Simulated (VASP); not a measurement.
Level of theory: r2SCAN meta-GGA, VASP's PBE PAW potentials (set 64) (plane waves; VASP).

Input for VASP

**KPOINTS**
```
Automatic mesh
0
Gamma
12 12 10
0 0 0
```

INCAR:
```
SYSTEM  =  MoP
PREC  =  Accurate; ENCUT  =  400; LREAL  =  .FALSE.
LASPH  =  .TRUE.
EDIFF  =  1E-6; NELM  =  100; ALGO  =  Normal
LMAXMIX  =  4; LMIXTAU  =  .TRUE.
ISMEAR  =  1; SIGMA  =  0.1
METAGGA  =  R2SCAN
IBRION  =  2; NSW  =  60; ISIF  =  3
EDIFFG  =  -0.01
LWAVE  =  .FALSE.; LCHARG  =  .FALSE.
```

File POSCAR:
```
MoP
1.0
  3.2347600000   0.0000000000   0.0000000000
 -1.6173800000   2.8013840000   0.0000000000
  0.0000000000   0.0000000000   3.1822800000
Mo P
1 1
Direct
  0.0000000000   0.0000000000   0.0000000000
  0.3333330000   0.6666670000   0.5000000000
```

POTCAR, in this order: Mo_sv P (PBE.64 set). Program: vasp_std.

The run wrote:

### OUTCAR
```
 ion  position               nearest neighbor table
   1  0.000  0.000  0.000-   2 2.45   2 2.45   2 2.45   2 2.45   2 2.45   2 2.45
   2  0.333  0.667  0.500-   1 2.45   1 2.45   1 2.45   1 2.45   1 2.45   1 2.45
  LATTYP: Found a hexagonal cell.
 ALAT       =     3.2347600000
 C/A-ratio  =     0.9837762307
 Subroutine PRICEL returns:
 Original cell was already a primitive cell.
 Subroutine GETGRP returns: Found 12 space group operations
The static configuration has the point symmetry D_3h.
The dynamic configuration has the point symmetry D_3h.
 Subroutine INISYM returns: Found 12 space group operations
 Subroutine IBZKPT returns following result:
 Found    114 irreducible k-points:

 Following reciprocal coordinates:
            Coordinates               Weight
  0.000000  0.000000  0.000000      1.000000
  0.083333  0.000000  0.000000      6.000000
  0.166667  0.000000  0.000000      6.000000
  0.250000  0.000000  0.000000      6.000000
  0.333333  0.000000  0.000000      6.000000
  0.416667  0.000000  0.000000      6.000000
  0.500000  0.000000  0.000000      3.000000
  0.083333  0.083333  0.000000      6.000000
...
```

OSZICAR:
```
       N       E                     dE             d eps       ncg     rms          rms(c)
DAV:   1     0.794722244827E+02    0.79472E+02   -0.90359E+03  2985   0.117E+03
DAV:   2    -0.411099111660E+02   -0.12058E+03   -0.11794E+03  3474   0.333E+02
DAV:   3    -0.438290796953E+02   -0.27192E+01   -0.26797E+01  3772   0.466E+01
DAV:   4    -0.438487529972E+02   -0.19673E-01   -0.19645E-01  3244   0.410E+00
DAV:   5    -0.438489263099E+02   -0.17331E-03   -0.17331E-03  3679   0.367E-01    0.247E+01
DAV:   6    -0.363620058698E+02    0.74869E+01   -0.70756E+00  3274   0.296E+01    0.465E+00
DAV:   7    -0.363524893472E+02    0.95165E-02   -0.55553E-01  3149   0.789E+00    0.368E+00
DAV:   8    -0.363267545034E+02    0.25735E-01   -0.30221E-01  3014   0.549E+00    0.759E-01
DAV:   9    -0.364564889478E+02   -0.12973E+00   -0.98546E-02  2994   0.331E+00    0.220E-01
DAV:  10    -0.364576603874E+02   -0.11714E-02   -0.42179E-03  3454   0.657E-01    0.136E-01
DAV:  11    -0.364567364364E+02    0.92395E-03   -0.35214E-03  3089   0.610E-01    0.741E-02
DAV:  12    -0.364581776049E+02   -0.14412E-02   -0.13976E-03  3014   0.364E-01    0.398E-02
DAV:  13    -0.364583809970E+02   -0.20339E-03   -0.19566E-04  3089   0.150E-01    0.227E-02
DAV:  14    -0.364583593844E+02    0.21613E-04   -0.15339E-05  3614   0.397E-02    0.546E-03
DAV:  15    -0.364583800765E+02   -0.20692E-04   -0.85430E-06  3029   0.277E-02    0.231E-03
DAV:  16    -0.364583761364E+02    0.39401E-05   -0.11007E-06  1661   0.113E-02    0.206E-03
DAV:  17    -0.364583773929E+02   -0.12565E-05   -0.95366E-08  1522   0.349E-03    0.128E-03
DAV:  18    -0.364583762353E+02    0.11575E-05   -0.11225E-07  1512   0.342E-03    0.414E-04
DAV:  19    -0.364583768612E+02   -0.62590E-06   -0.11742E-08  1512   0.108E-03
   1 F= -.36458377E+02 E0= -.36458350E+02  d E =-.364584E+02
       N       E                     dE             d eps       ncg     rms          rms(c)
DAV:   1    -0.364606797906E+02   -0.23036E-02   -0.63404E-02  3189   0.322E+00    0.569E-01
DAV:   2    -0.364583541872E+02    0.23256E-02   -0.10021E-02  3154   0.106E+00    0.980E-02
DAV:   3    -0.364582953267E+02    0.58861E-04   -0.23871E-04  3144   0.154E-01    0.491E-02
DAV:   4    -0.364582591312E+02    0.36195E-04   -0.16368E-04  3189   0.112E-01    0.251E-02
DAV:   5    -0.364582429980E+02    0.16133E-04   -0.68709E-05  3099   0.904E-02    0.201E-02
DAV:   6    -0.364582385392E+02    0.44588E-05   -0.97798E-05  2994   0.106E-01    0.821E-03
DAV:   7    -0.364582784963E+02   -0.39957E-04   -0.33508E-05  2984   0.643E-02    0.170E-03
DAV:   8    -0.364582810545E+02   -0.25582E-05   -0.10369E-06  1607   0.110E-02    0.122E-03
DAV:   9    -0.364582809363E+02    0.11815E-06   -0.12768E-07  1517   0.396E-03
   2 F= -.36458281E+02 E0= -.36458257E+02  d E =0.959249E-04
       N       E                     dE             d eps       ncg     rms          rms(c)
DAV:   1    -0.364595014157E+02   -0.12204E-02   -0.28753E-02  3189   0.217E+00    0.379E-01
DAV:   2    -0.364584491813E+02    0.10522E-02   -0.46268E-03  3154   0.714E-01    0.659E-02
DAV:   3    -0.364584232703E+02    0.25911E-04   -0.11133E-04  3109   0.104E-01    0.327E-02
DAV:   4    -0.364583999914E+02    0.23279E-04   -0.74325E-05  3194   0.753E-02    0.165E-02
DAV:   5    -0.364583959636E+02    0.40278E-05   -0.29030E-05  3089   0.587E-02    0.133E-02
DAV:   6    -0.364583831140E+02    0.12850E-04   -0.43012E-05  3004   0.700E-02    0.552E-03
DAV:   7    -0.364584051175E+02   -0.22004E-04   -0.15711E-05  2969   0.440E-02    0.109E-03
DAV:   8    -0.364584053602E+02   -0.24268E-06   -0.46558E-07  1527   0.731E-03
   3 F= -.36458405E+02 E0= -.36458379E+02  d E =-.284989E-04
```

**OUTCAR**
```
------------------------ aborting loop because EDIFF is reached ----------------------------------------
  FORCE on cell =-STRESS in cart. coord.  units (eV):
  Direction    XX          YY          ZZ          XY          YZ          ZX
  --------------------------------------------------------------------------------------
  Total       -0.0000254     -0.0000254     -0.0006077      0.0000000     -0.0000000      0.0000000
  in kB       -0.0014108     -0.0014108     -0.0338016      0.0000000     -0.0000000      0.0000000
  external PRESSURE =      -0.0122077 kB  Pullay stress =       0.0000000 kB
  volume of cell :       28.80
      direct lattice vectors                 reciprocal lattice vectors
     3.233742572  0.000000000  0.000000000     0.309239211  0.178539363  0.000000000
    -1.616871286  2.800502882 -0.000000000    -0.000000000  0.357078726  0.000000000
    -0.000000000 -0.000000000  3.180696586    -0.000000000  0.000000000  0.314396540
 POSITION                                       TOTAL-FORCE (eV/Angst)
 -----------------------------------------------------------------------------------
      0.00000      0.00000      0.00000         0.000000      0.000000      0.000000
     -0.00000      1.86700      1.59035        -0.000000     -0.000000     -0.000000
 -----------------------------------------------------------------------------------
    total drift:                                0.000190     -0.000115     -0.000000
  FREE ENERGIE OF THE ION-ELECTRON SYSTEM (eV)
  ---------------------------------------------------
  free  energy   TOTEN  =       -36.4584053602 eV

  energy  without entropy=      -36.4583271543  energy(sigma->0) =      -36.45837929

 reached required accuracy - stopping structural energy minimisation
```
(Selected blocks of OUTCAR.)

### CONTCAR
```
MoP
   1.00000000000000
     3.2337425720161055    0.0000000000000000    0.0000000000000000
    -1.6168712860080527    2.8005028818356661   -0.0000000000000000
    -0.0000000000000000   -0.0000000000000000    3.1806965863964476
  Mo              P
     1     1
Direct
     0.0000000000000000    0.0000000000000000    0.0000000000000000
     0.3333330000000032    0.6666669999999968    0.5000000000000000
```

The structure comes from a computed database's MoP entry (P-6m2); how it stands against other phases isn't given here. This run relaxes it. Symmetry was kept, so distortions that lower it aren't found. The electron count is odd and the run is not spin-polarised, which forces a metal.
